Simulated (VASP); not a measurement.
# CdCu2SnS4 (I-4) in VASP: single point with PBEsol

Aim: the single point of CdCu2SnS4 with PBEsol.

Program: VASP 6.6.1. These are calculated values, not measurements. Logs are shortened: lines on timing, memory, paths and dates and some standing lists are left out, and cuts for length are marked.

## Step 1: The cell of the first run

The structure is tetragonal, space group I-4 (No. 82). The conventional cell has a = 5.147 Å, b = 5.147 Å, c = 10.482 Å, α = 90.00°, β = 90.00°, γ = 90.00°. Within 2.8 Å of Cu (site symmetry -4) lie 4 S at 2.14 Å. Within 2.8 Å of Cu (site symmetry -4) lie 4 S at 2.13 Å. Within 3.1 Å of Cd (site symmetry -4) lie 4 S at 2.37 Å. Within 3.1 Å of Sn (site symmetry -4) lie 4 S at 2.34 Å. Within 2.8 Å of S (site symmetry 1) lie 2 Cu at 2.13 to 2.14 Å and 1 Sn at 2.34 Å and 1 Cd at 2.37 Å.

## Step 2: Single point, PBEsol

Input file INCAR:

```
  PREC = Accurate
  ENCUT = 820
  EDIFF = 1E-6
  ISMEAR = 0
  SIGMA = 0.1167
  LREAL = F
  LASPH = T
  NELM = 120
  ALGO = Normal
  ISIF = 2
  LWAVE = F
  LCHARG = F
  GGA = PS
  NBANDS = 58
  GGA_COMPAT = F
```

Input file KPOINTS:

```
Automatic mesh
0
Gamma
  5 5 5
```

Input file POSCAR:

```
CdCu2SnS4
1.0
    0.0000000000      5.1473398446      0.0000000000
    5.1473398446      0.0000000000      0.0000000000
    2.5736699223      2.5736699223     -5.2411812929
Cu Cd Sn S
2 1 1 4
Direct
    0.0000000000      0.0000000000      0.0000000000
    0.7500000000      0.2500000000      0.5000000000
    0.2500000000      0.7500000000      0.5000000000
    0.5000000000      0.5000000000      0.0000000000
    0.3773979584      0.9110845226      0.7521618513
    0.0889154774      0.1295598097      0.2478381487
    0.8704401903      0.3367536261      0.7521618513
    0.6632463739      0.6226020416      0.2478381487
```

Potentials or basis: VASP PAW PBE potentials, release 64 (Cu_sv_GW, Cd_sv_GW, Sn_d, S).

On the command line:

```sh
cat potpaw_PBE.64/Cu_sv_GW/POTCAR potpaw_PBE.64/Cd_sv_GW/POTCAR potpaw_PBE.64/Sn_d/POTCAR potpaw_PBE.64/S/POTCAR > POTCAR
mpirun -np 1 vasp_std > vasp.out
```

OUTCAR:

```text
PREC = Accurate
   ENCUT = 820
   EDIFF = 1E-6
   ISMEAR = 0
   LREAL = F
   LASPH = T
   NELM = 120
   ISIF = 2
   GGA = PS

 ion  position               nearest neighbor table
   1  0.000  0.000  0.000-   6 2.14   7 2.14   5 2.14   8 2.14
   2  0.750  0.250  0.500-   5 2.13   8 2.13   7 2.13   6 2.13
   3  0.250  0.750  0.500-   6 2.37   7 2.37   5 2.37   8 2.37
   4  0.500  0.500  0.000-   8 2.34   5 2.34   7 2.34   6 2.34
   5  0.377  0.911  0.752-   2 2.13   1 2.14   4 2.34   3 2.37
   6  0.089  0.130  0.248-   2 2.13   1 2.14   4 2.34   3 2.37
   7  0.870  0.337  0.752-   2 2.13   1 2.14   4 2.34   3 2.37
   8  0.663  0.623  0.248-   2 2.13   1 2.14   4 2.34   3 2.37

  LATTYP: Found a body centered tetragonal cell.
 ALAT       =     5.1473398446
 C/A-ratio  =     2.0364621149

  Lattice vectors:

 A1 = (  -2.5736699223,   2.5736699223,   5.2411812929)
 A2 = (   2.5736699223,  -2.5736699223,   5.2411812929)
 A3 = (   2.5736699223,   2.5736699223,  -5.2411812929)

Analysis of symmetry for initial positions (statically):
=====================================================================
 Subroutine PRICEL returns:
 Original cell was already a primitive cell.

 Routine SETGRP: Setting up the symmetry group for a
 body centered tetragonal supercell.

 Subroutine GETGRP returns: Found  4 space group operations
 (whereof  4 operations were pure point group operations)
 out of a pool of 16 trial point group operations.

The static configuration has the point symmetry S_4 .

Analysis of symmetry for dynamics (positions and initial velocities):
=====================================================================
 Subroutine PRICEL returns:
 Original cell was already a primitive cell.

 Routine SETGRP: Setting up the symmetry group for a
 body centered tetragonal supercell.

 Subroutine GETGRP returns: Found  4 space group operations
 (whereof  4 operations were pure point group operations)
 out of a pool of 16 trial point group operations.

The dynamic configuration has the point symmetry S_4 .

 Subroutine INISYM returns: Found  4 space group operations
 (whereof  4 operations are pure point group operations),
 and found     1 'primitive' translations

----------------------------------------------------------------------------------------

                                     Primitive cell

  volume of cell :     138.8657

  direct lattice vectors                    reciprocal lattice vectors
     0.000000000  5.147339845  0.000000000     0.000000000  0.194275107  0.095398341
     5.147339845  0.000000000  0.000000000     0.194275107  0.000000000  0.095398341
     2.573669922  2.573669922 -5.241181293     0.000000000  0.000000000 -0.190796682

  length of vectors
     5.147339845  5.147339845  6.381029312     0.216433964  0.216433964  0.190796682

  position of ions in fractional coordinates (direct lattice)
     0.000000000  0.000000000  0.000000000
     0.750000000  0.250000000  0.500000000
     0.250000000  0.750000000  0.500000000
     0.500000000  0.500000000  0.000000000
     0.377397958  0.911084523  0.752161851
     0.088915477  0.129559810  0.247838149
     0.870440190  0.336753626  0.752161851
     0.663246374  0.622602042  0.247838149

  ion indices of the primitive-cell ions
   primitive index   ion index
                 1           1
                 2           2
                 3           3
                 4           4
                 5           5
                 6           6
                 7           7
                 8           8

----------------------------------------------------------------------------------------

 KPOINTS: Automatic mesh

Automatic generation of k-mesh.
 Grid dimensions read from file:
 generate k-points for:    5    5    5

 Generating k-lattice:

  Cartesian coordinates                     Fractional coordinates (reciprocal lattice)
     0.000000000  0.038855021  0.019079668     0.200000000  0.000000000  0.000000000
     0.038855021  0.000000000  0.019079668     0.000000000  0.200000000  0.000000000
     0.000000000  0.000000000 -0.038159336     0.000000000  0.000000000  0.200000000

  Length of vectors
     0.043286793  0.043286793  0.038159336

  Shift w.r.t. Gamma in fractional coordinates (k-lattice)
     0.000000000  0.000000000  0.000000000

 Subroutine IBZKPT returns following result:
 ===========================================

 Found     21 irreducible k-points:

 Following reciprocal coordinates:
            Coordinates               Weight
  0.000000  0.000000  0.000000      1.000000
  0.200000  0.000000  0.000000      8.000000
  0.400000  0.000000  0.000000      8.000000
  0.200000  0.200000  0.000000      8.000000
  0.400000  0.200000  0.000000      8.000000
 -0.200000 -0.400000 -0.000000      8.000000
[... 13 lines left out ...]
  0.000000  0.000000  0.400000      2.000000
 -0.200000  0.000000  0.400000      4.000000
   k-points           NKPTS =     21   k-points in BZ     NKDIM =     21   number of bands    NBANDS=     58
   number of dos      NEDOS =    301   number of ions     NIONS =      8
   total plane-waves  NPLWV = 138240
   dimension x,y,z NGX =    48 NGY =   48 NGZ =   60
   dimension x,y,z NGXF=    96 NGYF=   96 NGZF=  120
   ions per type =               2   1   1   4
   NGX,Y,Z   is equivalent  to a cutoff of  15.50, 15.50, 15.63 a.u.
   NGXF,Y,Z  is equivalent  to a cutoff of  31.01, 31.01, 31.26 a.u.
 SYSTEM =  unknown system
   PREC   = accura    normal or accurate (medium, high low for compatibility)
   ISTART =      0    job   : 0-new  1-cont  2-samecut
   ICHARG =      2    charge: 1-file 2-atom 10-const
   ISPIN  =      1    spin polarized calculation?
   LNONCOLLINEAR =      F non collinear calculations
   LSORBIT =      F    spin-orbit coupling
   LASPH  =      T    aspherical Exc in radial PAW
   ENCUT  =  820.0 eV  60.27 Ry    7.76 a.u.  12.02 12.02 14.90*2*pi/ulx,y,z
   NELM   =    120;   NELMIN=  2; NELMDL= -5     # of ELM steps
   EDIFF  = 0.1E-05   stopping-criterion for ELM
   LREAL  =      F    real-space projection
   EDIFFG = 0.1E-04   stopping-criterion for IOM
   NSW    =      0    number of steps for IOM
   IBRION =     -1    ionic relax: 0-MD 1-quasi-New 2-CG
   NFREE  =      0    steps in history (QN), initial steepest desc. (CG)
   ISIF   =      2    stress and relaxation
   ISYM   =      2    0-nonsym 1-usesym 2-fastsym
   POTIM  = 0.5000    time-step for ionic-motion
   TEBEG  =    0.0;   TEEND  =   0.0 temperature during run
   PSTRESS=    0.0 pullay stress
   NELECT =      96.0000    total number of electrons
   NUPDOWN=      -1.0000    fix difference up-down
   EMIN   =  10.00;   EMAX   =-10.00  energy-range for DOS
   EFERMI =   0.00;   METHOD = LEGACY
   ISMEAR =     0;   SIGMA  =   0.12  broadening in eV -4-tet -1-fermi 0-gaus
   EFERMI_NEDOS =   21; number of points for ismear=-14 and -15
   IALGO  =     38    algorithm
   IMIX   =      4    mixing-type and parameters
     AMIX     =   0.40;   BMIX     =  1.00
     AMIX_MAG =   1.60;   BMIX_MAG =  1.00
  volume/ion in A,a.u.               =      17.36       117.14
  Fermi-wavevector in a.u.,A,eV,Ry     =   1.447550  2.735473 28.509667  2.095401
  Thomas-Fermi vector in A             =   2.565492
   LORBIT       =      0    0 simple, 1 ext, 2 COOP (PROOUT), +10 PAW based schemes
   GGA     = PS    functional components
   LHFCALC =     F    Hartree Fock is set to
   AEXX    =    0.0000 exact exchange contribution
   IVDW    =     0    specifies the selected vdW correction
   LEPSILON=     F    determine dielectric tensor
   LRPA    =     F    only Hartree local field effects (RPA)
 non-spin polarized calculation
 Gauss-broadening in eV      SIGMA  =   0.12
  energy-cutoff  :      820.00
  volume of cell :      138.87
 maximum number of plane-waves:      7421
   NGX = 25   NGY = 25   NGZ = 29

 number of electron      96.0000012 magnetization

 Free energy of the ion-electron system (eV)
  ---------------------------------------------------
  ext. energy  EPLUGINS =         0.00000000
  ---------------------------------------------------
  free energy    TOTEN  =       -33.81136713 eV

  energy without entropy =      -33.81109679  energy(sigma->0) =      -33.81123196

 E-fermi :   7.6372     XC(G=0): -11.0246

 val. band max:        7.4717118428   @ k =   0.0000   0.0000   0.0000
 cond. band min:       7.7767316371   @ k =   0.0000   0.0000   0.0000
 fundamental gap:      0.3050197943
 Fermi energy:         7.6372499037

 k-point     1 :       0.0000    0.0000    0.0000
  band No.  band energies     occupation
      1    -105.0320      2.00000
      2    -105.0239      2.00000
      3     -95.4553      2.00000
      4     -62.6449      2.00000
      5     -62.5727      2.00000
      6     -62.5727      2.00000
[... 50 lines left out ...]
     57      12.9375      0.00000
     58      14.0159      0.00000

 k-point     2 :       0.2000    0.0000    0.0000
  band No.  band energies     occupation
      1    -105.0321      2.00000
      2    -105.0240      2.00000
      3     -95.4554      2.00000
      4     -62.6449      2.00000
      5     -62.5729      2.00000
      6     -62.5728      2.00000
[... 50 lines left out ...]
     57      12.9962      0.00000
     58      13.6171      0.00000

 k-point     3 :       0.4000    0.0000    0.0000
  band No.  band energies     occupation
      1    -105.0321      2.00000
      2    -105.0240      2.00000
      3     -95.4554      2.00000
      4     -62.6449      2.00000
      5     -62.5729      2.00000
      6     -62.5728      2.00000
[... 1033 lines left out ...]
      3     -95.4554      2.00000
      4     -62.6450      2.00000
      5     -62.5728      2.00000
      6     -62.5728      2.00000
[... 50 lines left out ...]
     57      13.9185      0.00000
     58      14.3192      0.00000

 k-point    21 :      -0.2000    0.0000    0.4000
  band No.  band energies     occupation
      1    -105.0321      2.00000
      2    -105.0240      2.00000
      3     -95.4554      2.00000
      4     -62.6450      2.00000
      5     -62.5729      2.00000
      6     -62.5728      2.00000
[... 50 lines left out ...]
     57      13.1524      0.00000
     58      13.7112      0.00000

------------------------ aborting loop because EDIFF is reached ----------------------------------------

  FORCE on cell =-STRESS in cart. coord.  units (eV):
  Direction    XX          YY          ZZ          XY          YZ          ZX
  --------------------------------------------------------------------------------------
  -------------------------------------------------------------------------------------
  Total       17.0381782     17.0381782     17.0792011     -0.0000000     -0.0000000      0.0000000
  in kB      196.5797916    196.5797916    197.0530974     -0.0000006     -0.0000000      0.0000000
  external PRESSURE =     196.7375602 kB  Pullay stress =       0.0000000 kB

 VOLUME and BASIS-vectors are now :
 -----------------------------------------------------------------------------
  energy-cutoff  :      820.00
  volume of cell :      138.87
      direct lattice vectors                 reciprocal lattice vectors
     0.000000000  5.147339845  0.000000000     0.000000000  0.194275107  0.095398341
     5.147339845  0.000000000  0.000000000     0.194275107  0.000000000  0.095398341
     2.573669922  2.573669922 -5.241181293     0.000000000  0.000000000 -0.190796682

 POSITION                                       TOTAL-FORCE (eV/Angst)
 -----------------------------------------------------------------------------------
      0.00000      0.00000      0.00000        -0.000000      0.000000      0.000000
      2.57367      5.14734     -2.62059        -0.000000      0.000000      0.000000
      5.14734      2.57367     -2.62059        -0.000000      0.000000      0.000000
      2.57367      2.57367      0.00000        -0.000000      0.000000      0.000000
      6.62548      3.87841     -3.94222        -0.008210      0.011987     -0.012435
      1.30474      1.09553     -1.29896         0.011987      0.008210      0.012435
      3.66920      6.41627     -3.94222         0.008210     -0.011987     -0.012435
      3.84260      4.05181     -1.29896        -0.011987     -0.008210      0.012435
 -----------------------------------------------------------------------------------
    total drift:                                0.000002      0.000002      0.000003

  FREE ENERGIE OF THE ION-ELECTRON SYSTEM (eV)
  ---------------------------------------------------
  free  energy   TOTEN  =       -33.8113671297 eV

  energy  without entropy=      -33.8110967877  energy(sigma->0) =      -33.81123196
```

It took 8.6 min on 1 thread of Intel Xeon Platinum 8488C (Sapphire Rapids), shared host; peak memory 0.63 GiB.

What came out:

- Free energy: -33.8114 eV
- Pressure: 19.7 GPa
- Largest force: 0.019 eV/Å
- Band gap on the k mesh: 0.30 eV

Forces in eV/Å, atoms in the order of the input:
```
Cu   0.000  0.000  0.000
Cu   0.000  0.000  0.000
Cd   0.000  0.000  0.000
Sn   0.000  0.000  0.000
S   -0.008  0.012 -0.012
S    0.012  0.008  0.012
S    0.008 -0.012 -0.012
S   -0.012 -0.008  0.012
```

Caveat: the cell stands under pressure; semilocal functionals underestimate gaps, and a narrow one can read as zero; the PAW data sets were made with another functional, which shifts forces and pressure a little; spin-orbit coupling is left out, which moves the levels of the heavy elements.
